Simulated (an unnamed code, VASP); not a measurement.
# TiCo34 in two plane-wave programs, part 2 of 2

Aim: how closely do two programs agree when they are given the same cell, functional and k mesh?  The structure shown is the end of the VASP relaxation below.

VASP 6.6.1 and the unnamed code.

So far: Starting point; VASP: relaxation, PBEsol.

### 3. The unnamed code: single point, PBEsol

Level of this step: the unnamed code beside VASP: Kohn-Sham DFT, plane waves, PBEsol (unnamed code).

The unnamed code runs on its default PAW (the set named soft_2) files.

The same cell, functional, mesh and smearing now go to the unnamed code, which takes its cutoff from its data sets.

The input, input.yaml:

```yaml
crystal:
  lattice:
    - [7.35945503, 0.0, 0.0]
    - [-3.67972751, 6.37347501, 0.0]
    - [0.0, 0.0, 7.91217176]
  atoms:
    - { symbol: Ti, position: [0.01544902, 0.98455098, 0.04128465], spin: 1.0 }
    - { symbol: Co, position: [0.00134355, 0.99865645, 0.4900609], spin: 2.0 }
    - { symbol: Co, position: [0.00138869, 0.33093637, 0.9981975], spin: 2.0 }
    - { symbol: Co, position: [0.99689484, 0.3345301, 0.50303868], spin: 2.0 }
    - { symbol: Co, position: [0.00135023, 0.6561514, 0.99460603], spin: 2.0 }
    - { symbol: Co, position: [0.00163226, 0.67046949, 0.49799076], spin: 2.0 }
    - { symbol: Co, position: [0.3438486, 0.99864977, 0.99460603], spin: 2.0 }
    - { symbol: Co, position: [0.32953051, 0.99836774, 0.49799076], spin: 2.0 }
    - { symbol: Co, position: [0.33759413, 0.33599365, 0.99822037], spin: 2.0 }
    - { symbol: Co, position: [0.33263166, 0.33399285, 0.5008895], spin: 2.0 }
    - { symbol: Co, position: [0.33426928, 0.66573072, 0.00029216], spin: 2.0 }
    - { symbol: Co, position: [0.3327009, 0.6672991, 0.49698993], spin: 2.0 }
    - { symbol: Co, position: [0.66906363, 0.99861131, 0.9981975], spin: 2.0 }
    - { symbol: Co, position: [0.6654699, 0.00310516, 0.50303868], spin: 2.0 }
    - { symbol: Co, position: [0.66703649, 0.33296351, 0.00057989], spin: 2.0 }
    - { symbol: Co, position: [0.66492488, 0.33507512, 0.4960883], spin: 2.0 }
    - { symbol: Co, position: [0.66400635, 0.66240587, 0.99822037], spin: 2.0 }
    - { symbol: Co, position: [0.66600715, 0.66736834, 0.5008895], spin: 2.0 }
    - { symbol: Co, position: [0.11156283, 0.2382618, 0.25746547], spin: 2.0 }
    - { symbol: Co, position: [0.1094937, 0.21817231, 0.74825105], spin: 2.0 }
    - { symbol: Co, position: [0.10833517, 0.56161518, 0.24901314], spin: 2.0 }
    - { symbol: Co, position: [0.11266557, 0.55511433, 0.74718565], spin: 2.0 }
    - { symbol: Co, position: [0.11168989, 0.88831011, 0.74933219], spin: 2.0 }
    - { symbol: Co, position: [0.43482273, 0.21734762, 0.24704893], spin: 2.0 }
    - { symbol: Co, position: [0.44393366, 0.22057296, 0.74793041], spin: 2.0 }
    - { symbol: Co, position: [0.44405916, 0.55594084, 0.24904117], spin: 2.0 }
    - { symbol: Co, position: [0.44462767, 0.55537233, 0.74896768], spin: 2.0 }
    - { symbol: Co, position: [0.43838482, 0.89166483, 0.24901314], spin: 2.0 }
    - { symbol: Co, position: [0.44488567, 0.88733443, 0.74718565], spin: 2.0 }
    - { symbol: Co, position: [0.77614922, 0.22385078, 0.24766435], spin: 2.0 }
    - { symbol: Co, position: [0.77749139, 0.22250861, 0.7500238], spin: 2.0 }
    - { symbol: Co, position: [0.78265238, 0.56517727, 0.24704893], spin: 2.0 }
    - { symbol: Co, position: [0.77942704, 0.55606634, 0.74793041], spin: 2.0 }
    - { symbol: Co, position: [0.7617382, 0.88843717, 0.25746547], spin: 2.0 }
    - { symbol: Co, position: [0.78182769, 0.8905063, 0.74825105], spin: 2.0 }
hamiltonian:
  xc: pbesol
  pseudopotentials: { kind: paw }
magnetization:
  spin_polarized: true
kpoints:
  mp_grid: { grid: [5, 5, 4] }
scf:
  occupations: { method: methfessel_paxton, width: 0.2 }
  n_extra_bands: 48
output:
  forces: true
  eigenvalues: true
```

Run with:

```console
$ dft run input.yaml --threads 8 --pin off --max-ram 18432MiB --backend cpu --events-out ev --progress --plain --runs-dir out
```

Numbers of over 12 decimals in the logs are rounded to 6 here.

Log:

```text
Warning: the band count 343 (scf.n_extra_bands) hosts the net moment |M| = 69.0000 μB (N_el = 590) but caps the reachable moment at 2·n_bands − N_el = 96.0000 μB, below the 396 bands that the automatic rule leaves for it — a moment growing past the seed, or the majority channel's smearing tail, pins there with fewer empty majority states than that count leaves; raise or omit scf.n_extra_bands unless the cap is intended
scf.n_extra_bands = 48 over 295 filled bands (N_el = 590.0): the run solves 343 bands
Engine: dft, aarch64-unknown-linux-gnu
Pseudopotentials: kind: paw
Pseudopotential: Ti, paw, valence charge 12, recommended cutoff 420 eV (normal), Ti.paw
Pseudopotential: Co, paw, valence charge 17, recommended cutoff 420 eV (normal), Co.paw
Functional definition: PBEsol
  exchange = pbesol_x
  correlation = pbesol_c
Crystal: 35 atoms, lattice volume = 371.123 Å³
Basis set: ecut = 420 eV, 7203 PW (Γ), exchange–correlation on 100×100×108 points (8 copies of the dense FFT grid, shifted against one another)
Bands: 343, of which v1, the nominal top of the filled ones, is band 295 counted from 1 (294 counted from 0)
Symmetry: 2 space group operations
Space group: Cm (ITA 8), of the structure as read, at distance tolerance 7.2e-5 Å
Magnetic group: BNS 8.32 (UNI 39), of the structure as read, at distance tolerance 7.2e-5 Å
k-points: 33 of 100 (time reversal used)
Non-local potential: Ti, projectors of the file, l = 0: 3, l = 1: 2, l = 2: 3, l = 3: 1
Non-local potential: Co, projectors of the file, l = 0: 3, l = 1: 2, l = 2: 3, l = 3: 1
PAW form: soft (Blöchl's): semilocal exchange-correlation on the pseudo side does not see the compensation charge
PAW frozen core: Ti, regenerated for the run's functional, and the local potential with it (the file was generated under x = pbe(κ = 0.804, μ = 0.219515), c = pbe(β = 0.066725))
PAW frozen core: Co, regenerated for the run's functional, and the local potential with it (the file was generated under x = pbe(κ = 0.804, μ = 0.219515), c = pbe(β = 0.066725))
PAW one-centre angular grid: Ti, 590 points (default); XC on 64 Gauss nodes
PAW one-centre angular grid: Co, 590 points (default); XC on 64 Gauss nodes
Initial density: superposition of atomic densities (chi_scale 0.1, normalization cell)
Starting moments: Σ|m| = 69 μB on 35 of 35 sites
Initial wavefunctions: pseudopotential atomic-orbital guess
Functional: x = pbesol(κ = 0.804, μ = 0.123457), c = pbesol(β = 0.046)
SCF iter   1: F=—  HF=-175617.778285 eV  |F-HF|=—  |Δ(HF+E_count)|=         —  Δρ=8.63e-2 (↑8.63e-2 ↓5.23e-2)  dr2=3.34e1  dr2_m=4.22e0  M=52.331 μB ∫|m|=54.744 μB  β_m=0.30  ethr=3.10e-3  ⟨swp⟩=4.0  Hψ=65755  notcnv=0
Mixer restart at iter 1: flushing history
preconditioner: auto → Kerker (q_TF=auto, 2.947 Å⁻¹)  [metal: Δε(μ)=0.001 eV  Ē_g=4.991 eV  σ=0.200 eV  W_gap=0.00  n_scr=156 (ndim 8)  ℏωp=34.3 eV  f_vac=0.000  D(μ)=39.66/eV (n_scr^D=550)]
spin=Collinear: Kerker preconditioning applied to the charge; magnetization (m = ρ↑ − ρ↓) channel mixes plain (no charge-response kernel on spin).
SCF iter   2: F=—  HF=-175609.042174 eV  |F-HF|=—  |Δ(HF+E_count)|=    8.74e0  Δρ=2.79e-2 (↑2.79e-2 ↓2.56e-2)  dr2=4.65e0  dr2_m=1.30e0  M=54.225 μB ∫|m|=57.246 μB  β_m=0.37  ethr=3.10e-3  ⟨swp⟩=2.1  Hψ=37914  notcnv=0  defer=525
SCF iter   3: F=—  HF=-175621.785249 eV  |F-HF|=—  |Δ(HF+E_count)|=    1.27e1  Δρ=1.48e-2 (↑1.48e-2 ↓1.39e-2)  dr2=1.61e0  dr2_m=5.00e-1  M=53.353 μB ∫|m|=57.275 μB  β_m=0.61  ethr=7.87e-4  ⟨swp⟩=2.0  Hψ=35709  notcnv=0  defer=525
SCF iter   4: F=—  HF=-175633.405940 eV  |F-HF|=—  |Δ(HF+E_count)|=    1.16e1  Δρ=9.75e-3 (↑9.66e-3 ↓9.75e-3)  dr2=1.49e0  dr2_m=5.17e-2  M=51.883 μB ∫|m|=56.855 μB  β_m=0.80  ethr=2.73e-4  ⟨swp⟩=2.0  Hψ=38877  notcnv=0  defer=598
SCF iter   5: F=—  HF=-175634.812029 eV  |F-HF|=—  |Δ(HF+E_count)|=    1.41e0  Δρ=8.28e-3 (↑6.58e-3 ↓8.28e-3)  dr2=5.40e-1  dr2_m=7.63e-3  M=51.203 μB ∫|m|=56.623 μB  β_m=0.65  ethr=2.53e-4  ⟨swp⟩=2.0  Hψ=34968  notcnv=0  defer=604
SCF iter   6: F=—  HF=-175634.798482 eV  |F-HF|=—  |Δ(HF+E_count)|=   1.35e-2  Δρ=2.80e-3 (↑2.80e-3 ↓2.45e-3)  dr2=1.09e-1  dr2_m=5.21e-3  M=51.106 μB ∫|m|=56.592 μB  β_m=0.77  ethr=9.15e-5  ⟨swp⟩=2.0  Hψ=42624  notcnv=0  defer=608
SCF iter   7: F=—  HF=-175634.794720 eV  |F-HF|=—  |Δ(HF+E_count)|=   3.76e-3  Δρ=2.04e-3 (↑1.23e-3 ↓2.04e-3)  dr2=2.81e-2  dr2_m=2.03e-3  M=51.076 μB ∫|m|=56.660 μB  β_m=0.82  ethr=1.85e-5  ⟨swp⟩=2.0  Hψ=33683  notcnv=0  defer=608
SCF iter   8: F=—  HF=-175634.789600 eV  |F-HF|=—  |Δ(HF+E_count)|=   5.12e-3  Δρ=9.39e-4 (↑9.39e-4 ↓8.35e-4)  dr2=9.17e-3  dr2_m=1.40e-4  M=51.117 μB ∫|m|=56.722 μB  β_m=0.91  ethr=4.76e-6  ⟨swp⟩=2.0  Hψ=32975  notcnv=0  defer=608
SCF iter   9: F=—  HF=-175634.788790 eV  |F-HF|=—  |Δ(HF+E_count)|=   8.10e-4  Δρ=8.48e-4 (↑7.46e-4 ↓8.48e-4)  dr2=6.89e-3  dr2_m=5.66e-5  M=51.103 μB ∫|m|=56.705 μB  β_m=0.72  ethr=1.55e-6  ⟨swp⟩=2.0  Hψ=34357  notcnv=0  defer=608
[...]
iteration 13: the input's own smearing fills from here on; a Gaussian of 0.2 eV has filled iterations ahead of it
[...]
SCF iter  22: F=—  HF=-175634.474627 eV  |F-HF|=—  |Δ(HF+E_count)|=   5.36e-7  S|Δr|=    0.00e0  Δρ=9.65e-6 (↑9.65e-6 ↓9.20e-6)  dr2=5.35e-7  dr2_m=1.80e-7  M=51.426 μB ∫|m|=57.063 μB  β_m=0.57  ethr=3.05e-10  ⟨swp⟩=2.0  Hψ=31460  notcnv=0  defer=608
SCF iter  23: F=—  HF=-175634.474627 eV  |F-HF|=—  |Δ(HF+E_count)|=   1.95e-7  S|Δr|=    0.00e0  Δρ=2.24e-5 (↑9.11e-6 ↓2.24e-5)  dr2=3.05e-6  dr2_m=1.92e-7  M=51.426 μB ∫|m|=57.064 μB  β_m=0.43  ethr=9.07e-11  ⟨swp⟩=2.0  Hψ=32656  notcnv=0  defer=608  recentre
SCF iter  24: F=—  HF=-175634.474627 eV  |F-HF|=—  |Δ(HF+E_count)|=   9.95e-8  S|Δr|=    0.00e0  Δρ=1.63e-5 (↑4.00e-6 ↓1.63e-5)  dr2=1.27e-6  dr2_m=1.68e-7  M=51.426 μB ∫|m|=57.064 μB  β_m=0.33  ethr=9.07e-11  ⟨swp⟩=2.0  Hψ=31712  notcnv=0  defer=608
SCF iter  25: F=—  HF=-175634.474627 eV  |F-HF|=—  |Δ(HF+E_count)|=   3.38e-8  S|Δr|=    0.00e0  Δρ=6.53e-6 (↑2.65e-6 ↓6.53e-6)  dr2=2.37e-7  dr2_m=2.94e-8  M=51.426 μB ∫|m|=57.064 μB  β_m=0.31  ethr=9.07e-11  ⟨swp⟩=2.0  Hψ=26969  notcnv=0  defer=608
SCF iter  26: F=-175634.474627 eV  HF=-175634.474627 eV  |F-HF|=5.55e-8  |Δ(HF+E_count)|=   7.68e-9  S|Δr|=    0.00e0  Δρ=2.89e-6 (↑2.06e-6 ↓2.89e-6)  dr2=6.47e-8  dr2_m=8.65e-9  M=51.426 μB ∫|m|=57.064 μB  ethr=1.69e-11  ⟨swp⟩=7.5  Hψ=69462  notcnv=0
SCF 1 converged in 26 iterations: F = -175634.474627 eV  dr2 = 6.47e-8
  greatest PAW one-centre occupation: 1.001 electrons in one spin orbital (limit 2), on the Co atom at site 20 (counted from 0), in its partial waves of l = 1
this state was not tested for a lower state beside it, because cold or Methfessel-Paxton smearing, or corrected tetrahedra, fill the levels in a way that the test cannot read (fill_not_monotonic; see scf.lower_state_search)
SCF converged after 26 iterations
Magnetization: 51.4258 μB (320.7129 up, 269.2871 down)
Absolute magnetization: 57.0831 μB (∫|ρ↑−ρ↓|, with the PAW one-centre terms)
Spin contamination: 0.9691 ħ² per cell (⟨S²⟩ above its minimum at these occupations)
Per-site moments (μB) at R_I (Å): [(-0.461198, 0.975422), (1.671535, 0.986893), (1.564380, 0.987408), (1.628873, 0.975046), (1.447425, 0.981846), (1.693410, 0.990708), (1.447425, 0.981846), (1.693410, 0.990708), (1.501900, 0.990914), (1.613664, 0.985401), (1.559760, 0.996182), (1.641182, 0.998866), (1.564380, 0.987408), (1.628873, 0.975046), (1.590832, 0.989691), (1.656403, 0.999711), (1.501900, 0.990914), (1.613664, [...]
Free energy (F): -175634.474627 eV
Harris-Foulkes:  -175634.474627 eV  (|F-HF|=5.55e-8)
Internal energy: -175634.500573 eV  (E = F + TS)
E sigma→0 (E₀):  -175634.481114 eV
Entropy (-TS):   0.025946 eV (0.741 meV/atom)
Fermi energy:    19.137433 eV
Step filling:    the computed levels leave a gap of 0.0009 eV = 0.0 smearing widths at the electron count; against every level under it full and every level over it empty, smearing changes F+E_penalty+E_count by +6.950 meV and its σ→0 estimate by +0.463 meV
--- Per-component energies (eV) ---
  E_band       = -8094.322830
  E_kinetic    = 15760.112437
  E_local      = -98205.056131  (includes V_loc(G=0)·N_el)
  E_nonlocal   = 15500.141932
  E_hartree    = 41346.616430
  E_xc         = -5478.731550
  E_vxc        = -7099.683636  (∫ρ·V_xc dr)
  E_paw        = -51436.714131  (= ΣΔE_a)
  E_vpaw       = -16743.062152  (= ΣTr[D̂ρ^β])
  E_aug_tail   = 0.002148  (compensation charges beyond the density's cutoff)
  E_ewald      = -93127.417346
  E_core_change = 6.545638  (= ΣΔE_core)
  E_smearing   = 0.025946  (= −TS)
  E_closure    = 0.000000  (closes the sum)
  Σ components = -175634.474627   (vs F -175634.474627, Δ=0.00e0)
--- Forces (eV/Å), atoms counted from 1 ---
  atom   1  Ti     0.00064243    -0.00037091    -0.00739470
  atom   2  Co     0.00176817    -0.00102085    -0.02908820
  atom   3  Co     0.00245088    -0.00443118     0.00306711
  atom   4  Co    -0.00306188     0.00237360    -0.00378671
  atom   5  Co     0.00522675    -0.00911712    -0.00170600
  atom   6  Co    -0.01131184    -0.00871277    -0.00743165
  atom   7  Co     0.01050903     0.00003206    -0.00170600
  atom   8  Co     0.00188956     0.01415273    -0.00743165
  atom   9  Co    -0.00939854     0.00049166    -0.00184485
  atom  10  Co     0.01389176     0.00924355     0.00129223
  atom  11  Co    -0.01349223     0.00778974    -0.01796034
  atom  12  Co    -0.00158454     0.00091483    -0.00300283
  atom  13  Co     0.00506295     0.00009306     0.00306711
  atom  14  Co    -0.00358654     0.00146487    -0.00378671
  atom  15  Co     0.00285402    -0.00164777    -0.00000097
  atom  16  Co     0.00790764    -0.00456548     0.00664463
  atom  17  Co    -0.00512506     0.00789355    -0.00184485
  atom  18  Co    -0.00105927    -0.01665239     0.00129223
  atom  19  Co    -0.00581137    -0.00619675     0.01221527
  atom  20  Co     0.01572788    -0.00150655    -0.00358656
  atom  21  Co    -0.00746913     0.00419479     0.00013797
  atom  22  Co     0.00264532    -0.00037783     0.00589882
  atom  23  Co     0.01094264    -0.00631773     0.01634635
  atom  24  Co    -0.01024709     0.00344785    -0.01323014
[...]
atom  28  Co    -0.00736736     0.00437106     0.00013797
  atom  29  Co     0.00164987    -0.00210200     0.00589882
  atom  30  Co    -0.00307278     0.00177407    -0.00729283
  atom  31  Co     0.00941897    -0.00543804     0.01732489
  atom  32  Co    -0.00810947     0.00715031    -0.01323014
  atom  33  Co    -0.00479462    -0.00010071     0.01272375
  atom  34  Co     0.00246086     0.00813117     0.01221527
  atom  35  Co     0.00916865    -0.01286747    -0.00358656
  max |Σ_I F_I| component: 2.74e-5 eV/Å
--- Band table (eV; the first three rows and the last of 66) ---
  k-point 0 ↑: bands = [... 291 lower, 18.2623, 18.2667, 18.2792, 18.2855, 18.2948, 18.3105, 18.3149, 18.3177, ... 44 higher]
  k-point 1 ↑: bands = [... 291 lower, 18.2228, 18.2374, 18.2413, 18.2547, 18.2676, 18.2928, 18.3032, 18.3327, ... 44 higher]
  k-point 2 ↑: bands = [... 291 lower, 18.1438, 18.1458, 18.1511, 18.1658, 18.1707, 18.1829, 18.1868, 18.1893, ... 44 higher]
  k-point 32 ↓: bands = [... 291 lower, 19.9741, 20.0246, 20.0305, 20.0728, 20.0883, 20.1265, 20.1466, 20.1625, ... 44 higher]
```

The job ended after 21 min (8 threads of Arm Neoverse N1, shared host; peak memory 9.6 GiB; 2.7 h of CPU time).

The column dr2 measures how far the density is from self-consistency, as an energy; F and HF (Harris–Foulkes) agree once it is small.

### 4. Comparison

Known differences besides the PAW data sets themselves: the data sets hold 590 valence electrons in the unnamed code (default PAW (the set named soft_2) files) and 310 in VASP; the cutoff is 420 eV in the unnamed code and 300 eV in VASP (PREC = Normal, projectors in real space); the unnamed code makes its cores anew for this functional, VASP keeps those of its PBE data sets; site moments are counted in spheres of each program's own size. Total energies have different zeros and are not compared.

Both answers:

```tsv
quantity	unnamed code	VASP	difference
total moment (μB)	51.43	51.25	+0.18
moment on Co8 (μB)	1.69	1.64	+0.06
moment on Co6 (μB)	1.69	1.64	+0.06
moment on Co32 (μB)	1.68	1.62	+0.06
moment on Co24 (μB)	1.68	1.62	+0.06
moment on Co2 (μB)	1.67	1.62	+0.06
moment on Co28 (μB)	1.66	1.60	+0.06
moment on Co21 (μB)	1.66	1.60	+0.06
moment on Co16 (μB)	1.66	1.60	+0.06
```

At this near-relaxed geometry the largest component of a force difference is 19 meV/Å.

### 5. Results

| Item | Value |
| --- | --- |
| difference in total moment (single point, PBEsol) | 0.18 μB |

The difference in total moment is 0.18 μB (single point, PBEsol). How closely two codes agree says nothing of how well the functional describes the real material.

[Lines on the potential files, build, host, timing and source positions are cut from VASP's logs without a mark.]

[Logs are printed without paths, hosts, clocks, repeated set-up lines and the standing remarks that a program may print on its own settings, such as how far it seeks lower states.]

[Hosts, paths, dates, database ids (printed as entryN), source tags and the programs' standing remarks are cut or masked in the printed files.]
